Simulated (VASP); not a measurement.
Here is the system:

```yaml
crystal:
  lattice:
    - [3.77257, 0.00000, 0.00000]
    - [-1.88628, 3.26714, 0.00000]
    - [0.00000, 0.00000, 16.52561]
  atoms:
    - { symbol: Ga, position: [0.33632, 0.66981, 0.17669] }
    - { symbol: Ga, position: [0.66364, 0.33911, 0.82236] }
    - { symbol: Ga, position: [0.67121, 0.33907, 0.67595] }
    - { symbol: Ga, position: [0.32898, 0.66980, 0.32355] }
    - { symbol: Se, position: [0.33710, 0.66117, 0.60744] }
    - { symbol: Se, position: [0.66947, 0.33199, 0.39429] }
    - { symbol: Se, position: [0.66211, 0.32943, 0.10608] }
    - { symbol: Se, position: [0.33118, 0.65962, 0.89364] }
```

The numbers are results of revPBE GGA, VASP's PBE PAW potentials (set 64) (plane waves; VASP), not measurements. Numerical set-up: 300 eV cut-off, 5×5×1 Γ-centred mesh, Gaussian smearing of 0.010 eV, potentials Ga_d Se.

At this cut-off the stress carries a Pulay error, which pulls relaxed volumes low.

Give the stress tensor in GPa (positive for a compressed cell).

```
 3.76  -0.10  -0.25
-0.10   3.47  -0.05
-0.25  -0.05   3.88
```
The pressure is its mean diagonal, 3.71 GPa.

The structure comes from a computed database's GaSe entry, a phase known from measurement. The cell was not relaxed at this level, atoms are displaced from their ideal sites.
